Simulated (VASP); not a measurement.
# HgPd (F-43m) in VASP: notebook, part 2 of 2

VASP 6.6.1. Earlier steps stand in the parts before.

## (3) Single point, PBE

This run uses another cell than the first one, of 29.46 Å³/atom.

Contents of INCAR:

```
PREC = Accurate
ENCUT = 500
EDIFF = 1E-6
ISMEAR = 0
SIGMA = 0.1
LREAL = False
LASPH = True
NELM = 120
ALGO = Normal
ISIF = 2
LWAVE = False
LCHARG = False
GGA = PE
NBANDS = 18
GGA_COMPAT = False
```

Contents of KPOINTS:

```
regular mesh
0
Gamma
  7 7 7
```

Contents of POSCAR:

```
HgPd
1.0
    0.0000000000      3.0884891518      3.0884891518
    3.0884891518      0.0000000000      3.0884891518
    3.0884891518      3.0884891518      0.0000000000
Hg Pd
1 1
Direct
    0.0000000000      0.0000000000      0.0000000000
    0.2500000000      0.2500000000      0.2500000000
```

Potentials or basis: VASP PAW PBE potentials, release 64 (Hg, Pd).

Run with:

```sh
cat potpaw_PBE.64/Hg/POTCAR potpaw_PBE.64/Pd/POTCAR > POTCAR
mpirun -np 1 vasp_std > vasp.out
```

OUTCAR:

```text
PREC = Accurate
   ENCUT = 500
   EDIFF = 1E-6
   ISMEAR = 0
   LREAL = False
   LASPH = True
   NELM = 120
   ISIF = 2
   GGA = PE

 ion  position               nearest neighbor table
   1  0.000  0.000  0.000-   2 2.67   2 2.67   2 2.67   2 2.67
   2  0.250  0.250  0.250-   1 2.67   1 2.67   1 2.67   1 2.67

  LATTYP: Found a face centered cubic cell.
 ALAT       =     6.1769783036

  Lattice vectors:

 A1 = (   0.0000000000,   3.0884891518,   3.0884891518)
 A2 = (   3.0884891518,   0.0000000000,   3.0884891518)
 A3 = (   3.0884891518,   3.0884891518,   0.0000000000)

Analysis of symmetry for initial positions (statically):
=====================================================================
 Subroutine PRICEL returns:
 Original cell was already a primitive cell.

 Routine SETGRP: Setting up the symmetry group for a
 face centered cubic supercell.

 Subroutine GETGRP returns: Found 24 space group operations
 (whereof 24 operations were pure point group operations)
 out of a pool of 48 trial point group operations.

The static configuration has the point symmetry T_d .

Analysis of symmetry for dynamics (positions and initial velocities):
=====================================================================
 Subroutine PRICEL returns:
 Original cell was already a primitive cell.

 Routine SETGRP: Setting up the symmetry group for a
 face centered cubic supercell.

 Subroutine GETGRP returns: Found 24 space group operations
 (whereof 24 operations were pure point group operations)
 out of a pool of 48 trial point group operations.

The dynamic configuration has the point symmetry T_d .

 Subroutine INISYM returns: Found 24 space group operations
 (whereof 24 operations are pure point group operations),
 and found     1 'primitive' translations

----------------------------------------------------------------------------------------

                                     Primitive cell

  volume of cell :      58.9207

  direct lattice vectors                    reciprocal lattice vectors
     0.000000000  3.088489152  3.088489152    -0.161891454  0.161891454  0.161891454
     3.088489152  0.000000000  3.088489152     0.161891454 -0.161891454  0.161891454
     3.088489152  3.088489152  0.000000000     0.161891454  0.161891454 -0.161891454

  length of vectors
     4.367783246  4.367783246  4.367783246     0.280404224  0.280404224  0.280404224

  position of ions in fractional coordinates (direct lattice)
     0.000000000  0.000000000  0.000000000
     0.250000000  0.250000000  0.250000000

  ion indices of the primitive-cell ions
   primitive index   ion index
                 1           1
                 2           2

----------------------------------------------------------------------------------------

 KPOINTS: regular mesh

Automatic generation of k-mesh.
 Grid dimensions read from file:
 generate k-points for:    7    7    7

 Generating k-lattice:

  Cartesian coordinates                     Fractional coordinates (reciprocal lattice)
    -0.023127351  0.023127351  0.023127351     0.142857143  0.000000000  0.000000000
     0.023127351 -0.023127351  0.023127351     0.000000000  0.142857143  0.000000000
     0.023127351  0.023127351 -0.023127351     0.000000000  0.000000000  0.142857143

  Length of vectors
     0.040057746  0.040057746  0.040057746

  Shift w.r.t. Gamma in fractional coordinates (k-lattice)
     0.000000000  0.000000000  0.000000000

 Subroutine IBZKPT returns following result:
 ===========================================

 Found     20 irreducible k-points:

 Following reciprocal coordinates:
            Coordinates               Weight
  0.000000  0.000000  0.000000      1.000000
  0.142857  0.000000  0.000000      8.000000
  0.285714  0.000000  0.000000      8.000000
  0.428571  0.000000  0.000000      8.000000
  0.142857  0.142857  0.000000      6.000000
  0.285714  0.142857  0.000000     24.000000
[... 12 lines left out ...]
 -0.428571  0.428571  0.142857     24.000000
 -0.285714  0.428571  0.142857     24.000000
   k-points           NKPTS =     20   k-points in BZ     NKDIM =     20   number of bands    NBANDS=     18
   number of dos      NEDOS =    301   number of ions     NIONS =      2
   total plane-waves  NPLWV =  32768
   dimension x,y,z NGX =    32 NGY =   32 NGZ =   32
   dimension x,y,z NGXF=    64 NGYF=   64 NGZF=   64
   ions per type =               1   1
   NGX,Y,Z   is equivalent  to a cutoff of  12.18, 12.18, 12.18 a.u.
   NGXF,Y,Z  is equivalent  to a cutoff of  24.36, 24.36, 24.36 a.u.
 SYSTEM =  unknown system
   PREC   = accura    normal or accurate (medium, high low for compatibility)
   ISTART =      0    job   : 0-new  1-cont  2-samecut
   ICHARG =      2    charge: 1-file 2-atom 10-const
   ISPIN  =      1    spin polarized calculation?
   LNONCOLLINEAR =      F non collinear calculations
   LSORBIT =      F    spin-orbit coupling
   LASPH  =      T    aspherical Exc in radial PAW
   ENCUT  =  500.0 eV  36.75 Ry    6.06 a.u.   7.96  7.96  7.96*2*pi/ulx,y,z
   NELM   =    120;   NELMIN=  2; NELMDL= -5     # of ELM steps
   EDIFF  = 0.1E-05   stopping-criterion for ELM
   LREAL  =      F    real-space projection
   EDIFFG = 0.1E-04   stopping-criterion for IOM
   NSW    =      0    number of steps for IOM
   IBRION =     -1    ionic relax: 0-MD 1-quasi-New 2-CG
   NFREE  =      0    steps in history (QN), initial steepest desc. (CG)
   ISIF   =      2    stress and relaxation
   ISYM   =      2    0-nonsym 1-usesym 2-fastsym
   POTIM  = 0.5000    time-step for ionic-motion
   TEBEG  =    0.0;   TEEND  =   0.0 temperature during run
   PSTRESS=    0.0 pullay stress
   NELECT =      22.0000    total number of electrons
   NUPDOWN=      -1.0000    fix difference up-down
   EMIN   =  10.00;   EMAX   =-10.00  energy-range for DOS
   EFERMI =   0.00;   METHOD = LEGACY
   ISMEAR =     0;   SIGMA  =   0.10  broadening in eV -4-tet -1-fermi 0-gaus
   EFERMI_NEDOS =   21; number of points for ismear=-14 and -15
   IALGO  =     38    algorithm
   IMIX   =      4    mixing-type and parameters
     AMIX     =   0.40;   BMIX     =  1.00
     AMIX_MAG =   1.60;   BMIX_MAG =  1.00
  volume/ion in A,a.u.               =      29.46       198.81
  Fermi-wavevector in a.u.,A,eV,Ry     =   1.178853  2.227709 18.907940  1.389694
  Thomas-Fermi vector in A             =   2.315174
   LORBIT       =      0    0 simple, 1 ext, 2 COOP (PROOUT), +10 PAW based schemes
   GGA     = PE    functional components
   LHFCALC =     F    Hartree Fock is set to
   AEXX    =    0.0000 exact exchange contribution
   IVDW    =     0    specifies the selected vdW correction
   LEPSILON=     F    determine dielectric tensor
   LRPA    =     F    only Hartree local field effects (RPA)
 non-spin polarized calculation
 Gauss-broadening in eV      SIGMA  =   0.10
  energy-cutoff  :      500.00
  volume of cell :       58.92
 maximum number of plane-waves:      1508
   NGX = 15   NGY = 15   NGZ = 15

 number of electron      22.0000002 magnetization

 Free energy of the ion-electron system (eV)
  ---------------------------------------------------
  ext. energy  EPLUGINS =         0.00000000
  ---------------------------------------------------
  free energy    TOTEN  =        -4.36098867 eV

  energy without entropy =       -4.35273086  energy(sigma->0) =       -4.35685977

 E-fermi :   1.5210     XC(G=0):  -9.1536

 val. band max:        1.5034489977   @ k =  -0.2857   0.4286   0.1429
 cond. band min:       1.5340062307   @ k =  -0.4286   0.1429   0.0000
 fundamental gap:      0.0305572330
 Fermi energy:         1.5209954407

 k-point     1 :       0.0000    0.0000    0.0000
  band No.  band energies     occupation
      1      -4.8135      2.00000
      2      -4.8135      2.00000
      3      -4.8135      2.00000
      4      -4.6946      2.00000
      5      -4.6946      2.00000
      6      -4.3594      2.00000
[... 10 lines left out ...]
     17      11.3207      0.00000
     18      11.3207      0.00000
[... 379 lines left out ...]
 k-point    20 :      -0.2857    0.4286    0.1429
  band No.  band energies     occupation
      1      -4.9219      2.00000
      2      -4.8325      2.00000
      3      -4.8153      2.00000
      4      -4.6237      2.00000
      5      -4.5318      2.00000
      6      -2.3643      2.00000
[... 10 lines left out ...]
     17      13.0536      0.00000
     18      13.7706      0.00000

------------------------ aborting loop because EDIFF is reached ----------------------------------------

  FORCE on cell =-STRESS in cart. coord.  units (eV):
  Direction    XX          YY          ZZ          XY          YZ          ZX
  --------------------------------------------------------------------------------------
  -------------------------------------------------------------------------------------
  Total        0.1320896      0.1320896      0.1320896      0.0000000      0.0000000      0.0000000
  in kB        3.5917913      3.5917913      3.5917913      0.0000000      0.0000000      0.0000000
  external PRESSURE =       3.5917913 kB  Pullay stress =       0.0000000 kB

 VOLUME and BASIS-vectors are now :
 -----------------------------------------------------------------------------
  energy-cutoff  :      500.00
  volume of cell :       58.92
      direct lattice vectors                 reciprocal lattice vectors
     0.000000000  3.088489152  3.088489152    -0.161891454  0.161891454  0.161891454
     3.088489152  0.000000000  3.088489152     0.161891454 -0.161891454  0.161891454
     3.088489152  3.088489152  0.000000000     0.161891454  0.161891454 -0.161891454

 POSITION                                       TOTAL-FORCE (eV/Angst)
 -----------------------------------------------------------------------------------
      0.00000      0.00000      0.00000        -0.000000     -0.000000     -0.000000
      1.54424      1.54424      1.54424         0.000000      0.000000      0.000000
 -----------------------------------------------------------------------------------
    total drift:                                0.000000      0.000000      0.000000

  FREE ENERGIE OF THE ION-ELECTRON SYSTEM (eV)
  ---------------------------------------------------
  free  energy   TOTEN  =        -4.3609886739 eV

  energy  without entropy=       -4.3527308608  energy(sigma->0) =       -4.35685977
```

It took 19 s on 1 thread of Intel Xeon 8259CL, shared host; peak memory 0.18 GiB.

Results:

```
Free energy : -4.3610 eV
Pressure    : 0.4 GPa
```

Caveat: spin-orbit coupling is left out, which moves the levels of the heavy elements.

## (4) Relaxation of cell and atoms, PBE

This run uses another cell than the first one, of 20.68 Å³/atom.

Contents of INCAR:

```
SYSTEM = HgPd
PREC = Accurate
ENCUT = 500
EDIFF = 1E-7
ISMEAR = 0
SIGMA = 0.1
LREAL = .False.
LASPH = .True.
NELM = 120
ALGO = Normal
ISIF = 3
LWAVE = .False.
LCHARG = .False.
GGA = PE
IBRION = 2
NSW = 80
EDIFFG = -0.02
GGA_COMPAT = .False.
NELMIN = 4
```

Contents of KPOINTS:

```
Automatic mesh
0
Gamma
  7 7 7
  0 0 0
```

Contents of POSCAR:

```
HgPd
1.0
    0.0000000000      2.7450000000      2.7450000000
    2.7450000000      0.0000000000      2.7450000000
    2.7450000000      2.7450000000      0.0000000000
Hg Pd
1 1
Direct
    0.0000000000      0.0000000000      0.0000000000
    0.2500000000      0.2500000000      0.2500000000
```

Run with:

```sh
cat potpaw_PBE.64/Hg/POTCAR potpaw_PBE.64/Pd/POTCAR > POTCAR
mpirun -np 1 vasp_std > vasp.out
```

Wall time 61 s (1 thread of Intel Xeon 8259CL, shared host); peak memory 0.17 GiB.

It converged, with:

```yaml
Free_energy: -4.3527 eV
Relaxed_volume: 29.57 Å³/atom
Relaxed_cell: a = 4.373 Å, b = 4.373 Å, c = 4.373 Å, α = 60.00°, β = 60.00°, γ = 60.00°
Space_group_after_relaxing_to_0.1_Å: F-43m (No. 216)
Energy_gained_by_relaxing: 813.9 meV/atom
Ionic_steps: 4
Pressure_after_relaxing: 0.0 GPa
```

Step by step:
```csv
step,energy change (eV),largest force (eV/Å),pressure (GPa),volume (Å³)
1,0.0000,0.0000,42.75,41.37
2,-0.9720,0.0000,-5.47,83.99
3,-1.6275,0.0000,-0.29,59.54
4,-1.6278,0.0000,0.02,59.13
```

Final structure:
```
Hg Pd
1.0
     0.00000    3.09217    3.09217
     3.09217    0.00000    3.09217
     3.09217    3.09217    0.00000
Hg Pd
1 1
Direct
  0.00000 0.00000 0.00000
  0.25000 0.25000 0.25000
```

Levels at points of the mesh, in eV from the Fermi level:
```csv
k point,band 9,band 10,band 11,band 12,band 13,band 14
"(0.00, 0.00, 0.00)",-1.68,-0.98,-0.98,7.88,8.47,8.47
```

Caveat: the volume moved by over 15 % at a fixed basis, so the end points are rough; spin-orbit coupling is left out, which moves the levels of the heavy elements.

## (5) Summary

| task | cell | pressure (GPa) |
| --- | --- | --- |
| single point | a = 4.088 Å, angles 60.0°, 2 atoms | 15.9 |
| single point | a = 4.368 Å, angles 60.0°, 2 atoms | 0.4 |
| relaxation of cell and atoms | relaxed from a = 3.882 Å, angles 60.0°, 2 atoms | 0.0 |

Alike in all rows: level PBE; potentials or basis VASP PAW PBE potentials, release 64 (Hg, Pd); no spin polarisation; k mesh 7 × 7 × 7; cutoff (eV) 500; smearing gaussian 0.1 eV.

Caveats: spin-orbit coupling is left out, which moves the levels of the heavy elements; the cell stands under pressure (at least some runs); the volume moved by over 15 % at a fixed basis, so the end points are rough (at least some runs).

Absolute energies hang on the potentials; compare differences alone.
